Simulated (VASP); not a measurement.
# Ba2IrCl (P1) in VASP: a series of runs, part 2 of 2

VASP 6.6.1. The steps go on from the part before.

## Step 3: Single point, PBE, collinear spin, typed start

File INCAR:

```
ALGO = Normal
EDIFF = 1E-7
ENCUT = 520
GGA = PE
ISIF = 2
ISMEAR = 0
ISPIN = 2
LASPH = True
LCHARG = True
LELF = True
LMAXMIX = 4
LORBIT = 11
LREAL = False
LVHAR = True
LWAVE = False
MAGMOM = -2 0.5 4 -2
NBANDS = 30
NELM = 150
PREC = Accurate
SIGMA = 0.1
```

File KPOINTS:

```
k-points
0
Gamma
  4 4 2
```

File POSCAR:

```
Ba2IrCl
1.0
    2.2654658600      3.9239019700      0.0000009700
   -2.2654658600      3.9239019700      0.0000009700
   -2.2654658600      1.3079654900      7.4064283200
Ir Cl Ba
1 1 2
Direct
    0.5024687946      0.0012642065      0.4988664376
   -0.0051532781     -0.0007238738      0.0018130204
    0.2381082490      0.5097417171      0.7334865120
    0.7608258439      0.4866559191      0.2671766612
```

Potentials or basis: VASP PAW PBE potentials, release 64 (Ir, Cl, Ba_sv).

The run is started by

```bash
$ cat potpaw_PBE.64/Ir/POTCAR potpaw_PBE.64/Cl/POTCAR potpaw_PBE.64/Ba_sv/POTCAR > POTCAR
$ mpirun -np 1 vasp_std > vasp.out
```

Wall time 2.3 min (1 thread of AMD EPYC 9R45 (Zen 5), shared host); peak memory 0.35 GiB.

Results (log left out):

```yaml
Free_energy: -18.1965 eV
Pressure: 1.0 GPa
Largest_force: 0.624 eV/Å
Band_gap_on_the_k_mesh: 0.23 eV, indirect (least direct gap 0.56 eV)
Net_moment: 0.00 μB per cell
Valence_electrons_inside_the_program's_atomic_spheres: Ir 8.26; Cl 5.16; Ba 8.00
```

Forces in eV/Å, atoms in the order of the input:
```
Ir  -0.010 -0.019  0.042
Cl   0.029  0.031 -0.041
Ba   0.021  0.041 -0.621
Ba  -0.040 -0.054  0.620
```

Stress tensor (GPa, compression positive):
```
1.09 0.01 0.05
0.01 1.06 0.04
0.05 0.04 1.00
```

Levels at points of the mesh, in eV from the valence-band top:
Spin up:
```csv
k point,band 15,band 16,band 17,band 18,band 19,band 20,band 21,band 22
"(0.00, 0.00, 0.00)",-0.77,-0.76,-0.65,-0.65,0.92,2.57,2.93,2.95
"(0.50, 0.00, 0.00)",-0.29,-0.15,-0.09,-0.01,0.58,1.79,2.78,3.28
"(0.00, 0.50, 0.00)",-0.37,-0.20,-0.11,-0.01,0.97,2.45,2.54,2.97
"(0.50, 0.50, 0.00)",-0.31,-0.14,-0.06,0.00,0.56,1.75,2.80,3.28
"(0.00, 0.00, 0.50)",-0.72,-0.71,-0.51,-0.50,0.23,2.09,2.29,2.31
"(0.50, 0.00, 0.50)",-0.36,-0.20,-0.13,-0.02,0.98,2.44,2.59,2.98
"(0.00, 0.50, 0.50)",-0.31,-0.15,-0.08,0.00,0.57,1.77,2.79,3.27
"(0.50, 0.50, 0.50)",-0.38,-0.20,-0.10,-0.01,0.96,2.46,2.51,2.96
```
Spin down:
| k point | band 14 | band 15 | band 16 | band 17 | band 18 | band 19 | band 20 | band 21 | band 22 | band 23 |
| --- | --- | --- | --- | --- | --- | --- | --- | --- | --- | --- |
| (0.00, 0.00, 0.00) | -0.80 | -0.77 | -0.76 | -0.65 | -0.65 | 0.92 | 2.57 | 2.93 | 2.95 | 3.70 |
| (0.50, 0.00, 0.00) | -1.14 | -0.29 | -0.15 | -0.09 | -0.01 | 0.58 | 1.79 | 2.78 | 3.28 | 3.85 |
| (0.00, 0.50, 0.00) | -1.30 | -0.37 | -0.20 | -0.11 | -0.01 | 0.97 | 2.45 | 2.54 | 2.97 | 4.39 |
| (0.50, 0.50, 0.00) | -1.16 | -0.31 | -0.14 | -0.06 | 0.00 | 0.56 | 1.75 | 2.80 | 3.28 | 3.87 |
| (0.00, 0.00, 0.50) | -0.82 | -0.72 | -0.71 | -0.51 | -0.50 | 0.23 | 2.09 | 2.29 | 2.31 | 3.64 |
| (0.50, 0.00, 0.50) | -1.30 | -0.36 | -0.20 | -0.13 | -0.02 | 0.98 | 2.44 | 2.59 | 2.98 | 4.37 |
| (0.00, 0.50, 0.50) | -1.16 | -0.31 | -0.15 | -0.08 | 0.00 | 0.57 | 1.77 | 2.79 | 3.27 | 3.86 |
| (0.50, 0.50, 0.50) | -1.29 | -0.38 | -0.20 | -0.10 | -0.01 | 0.96 | 2.46 | 2.51 | 2.96 | 4.40 |

Caveat: the k mesh is coarse (spacing up to 0.42 Å⁻¹), so the values aren't converged; spin-orbit coupling is left out, which moves the levels of the heavy elements. A k mesh can miss the band edges.

## Step 4: Single point, PBE, collinear spin, typed start

File INCAR:

```
SYSTEM = Ba2IrCl
PREC = Accurate
ENCUT = 520
EDIFF = 1E-7
ISMEAR = 0
SIGMA = 0.1
LREAL = .False.
LASPH = .True.
NELM = 150
ALGO = Normal
ISIF = 2
LWAVE = .False.
LCHARG = .True.
ISPIN = 2
MAGMOM = -2 0.5 4 -2
LORBIT = 11
LMAXMIX = 4
GGA = PE
LELF = .True.
LVHAR = .True.
NBANDS = 30
```

File KPOINTS:

```
regular mesh
0
Gamma
  4 4 2
  0 0 0
```

File POSCAR:

```
Ba2IrCl
1.0
    2.2654658600      3.9239019700      0.0000009700
   -2.2654658600      3.9239019700      0.0000009700
   -2.2654658600      1.3079654900      7.4064283200
Ir Cl Ba
1 1 2
Direct
    0.5032851710      0.0019920848      0.4982116008
   -0.0080530738     -0.0009967169      0.0030585605
    0.2342749065      0.5100495785      0.7320542431
    0.7650249423      0.4841309330      0.2684855240
```

Potentials or basis: VASP PAW PBE potentials, release 64 (Ir, Cl, Ba_sv).

The run is started by

```bash
$ cat potpaw_PBE.64/Ir/POTCAR potpaw_PBE.64/Cl/POTCAR potpaw_PBE.64/Ba_sv/POTCAR > POTCAR
$ mpirun -np 1 vasp_std > vasp.out
```

OUTCAR:

```text
SYSTEM = Ba2IrCl
   PREC = Accurate
   ENCUT = 520
   EDIFF = 1E-7
   ISMEAR = 0
   LREAL = .False.
   LASPH = .True.
   NELM = 150
   ISIF = 2
   ISPIN = 2
   LORBIT = 11
   GGA = PE

 ion  position               nearest neighbor table
   1  0.503  0.002  0.498-   3 3.09   4 3.10   4 3.12   3 3.13   4 3.13   3 3.19
   2  0.992  0.999  0.003-   4 3.23   4 3.26   3 3.29   3 3.30   3 3.31   4 3.33
   3  0.234  0.510  0.732-   1 3.09   1 3.13   1 3.19   2 3.29   2 3.30   2 3.31   4 4.28   4 4.31
                             4 4.36   4 4.72
   4  0.765  0.484  0.268-   1 3.10   1 3.12   1 3.13   2 3.23   2 3.26   2 3.33   3 4.28   3 4.31
                             3 4.36   3 4.72

  LATTYP: Found a trigonal (rhomboedric) cell.
 ALAT       =     7.8548258889
 COS(alpha) =     0.8336311888

[... 1568 lines left out ...]
    -2.265465860  1.307965490  7.406428320     0.000000000 -0.000000033  0.135017852

 POSITION                                       TOTAL-FORCE (eV/Angst)
 -----------------------------------------------------------------------------------
      0.00698      2.63430      3.68997        -0.014131     -0.026537      0.062663
     -0.02292      7.81629      0.02265         0.045722      0.048314     -0.072721
     -2.28320      3.87816      5.42191         0.036689      0.063787     -0.543716
      0.02811      5.25273      1.98852        -0.068280     -0.085564      0.553775
 -----------------------------------------------------------------------------------
    total drift:                               -0.000003      0.000100     -0.000034

  FREE ENERGIE OF THE ION-ELECTRON SYSTEM (eV)
  ---------------------------------------------------
  free  energy   TOTEN  =       -18.2045072707 eV

  energy  without entropy=      -18.2028890637  energy(sigma->0) =      -18.20369817

 total charge

# of ion       s       p       d       tot
------------------------------------------
    1        0.824   0.036   7.407   8.267
    2        1.595   3.559   0.000   5.154
    3        2.021   5.567   0.410   7.998
    4        2.020   5.566   0.419   8.006
--------------------------------------------------
tot          6.460  14.728   8.236  29.424

 magnetization (x)

# of ion       s       p       d       tot
------------------------------------------
    1       -0.000   0.000  -0.000  -0.000
    2        0.000   0.000   0.000   0.000
    3       -0.000  -0.000  -0.000  -0.000
    4        0.000   0.000   0.000   0.000
--------------------------------------------------
tot         -0.000   0.000  -0.000  -0.000
```

OSZICAR:

```text
N       E                     dE             d eps       ncg     rms          rms(c)
DAV:   1     0.262078767779E+03    0.26208E+03   -0.14772E+04  2400   0.103E+03
DAV:   2     0.687317141130E+01   -0.25521E+03   -0.23184E+03  2642   0.230E+02
DAV:   3    -0.153588920083E+02   -0.22232E+02   -0.21804E+02  3268   0.740E+01
DAV:   4    -0.162947586954E+02   -0.93587E+00   -0.93129E+00  3686   0.135E+01
DAV:   5    -0.163100308097E+02   -0.15272E-01   -0.15268E-01  3096   0.165E+00    0.140E+01
DAV:   6    -0.178485728985E+02   -0.15385E+01   -0.35245E+00  3204   0.101E+01    0.711E+00
DAV:   7    -0.181590191904E+02   -0.31045E+00   -0.13618E+00  3086   0.637E+00    0.318E+00
DAV:   8    -0.181705566400E+02   -0.11537E-01   -0.27786E-01  3168   0.273E+00    0.180E+00
DAV:   9    -0.181920889463E+02   -0.21532E-01   -0.15843E-01  2948   0.203E+00    0.582E-01
DAV:  10    -0.182011907073E+02   -0.91018E-02   -0.23978E-02  3020   0.681E-01    0.376E-01
DAV:  11    -0.182037437319E+02   -0.25530E-02   -0.46737E-03  2984   0.321E-01    0.184E-01
DAV:  12    -0.182043647495E+02   -0.62102E-03   -0.13742E-03  3440   0.162E-01    0.622E-02
DAV:  13    -0.182044706120E+02   -0.10586E-03   -0.15840E-04  3038   0.591E-02    0.248E-02
DAV:  14    -0.182044958789E+02   -0.25267E-04   -0.24066E-05  3036   0.255E-02    0.115E-02
DAV:  15    -0.182045045815E+02   -0.87026E-05   -0.85272E-06  2866   0.142E-02    0.513E-03
DAV:  16    -0.182045066231E+02   -0.20416E-05   -0.21156E-06  2960   0.684E-03    0.233E-03
DAV:  17    -0.182045072015E+02   -0.57837E-06   -0.78739E-07  2890   0.432E-03    0.107E-03
DAV:  18    -0.182045072707E+02   -0.69254E-07   -0.90908E-08  2732   0.167E-03
   1 F= -.18204507E+02 E0= -.18203698E+02  d E =-.161821E-02  mag=    -0.0000
```

Wall time 2.1 min (1 thread of AMD EPYC 9R45 (Zen 5), shared host); peak memory 0.36 GiB.

What came out:

```
Free energy                                           : -18.2045 eV
Pressure                                              : 1.1 GPa
Largest force                                         : 0.564 eV/Å
Band gap on the k mesh                                : 0.25 eV, indirect (least direct gap 0.58 eV)
Net moment                                            : 0.00 μB per cell
Valence electrons inside the program's atomic spheres : Ir 8.27; Cl 5.15; Ba 8.00, 8.01
```

Forces on the atoms (eV/Å):
```
Ir  -0.014 -0.027  0.063
Cl   0.046  0.048 -0.073
Ba   0.037  0.064 -0.544
Ba  -0.068 -0.086  0.554
```

Stress tensor (GPa, compression positive):
```
1.15 0.03 0.08
0.03 1.10 0.07
0.08 0.07 1.15
```

Caveat: the k mesh is coarse (spacing up to 0.42 Å⁻¹), so the values aren't converged; spin-orbit coupling is left out, which moves the levels of the heavy elements. As with any semilocal functional, this PBE gap is likely too small.
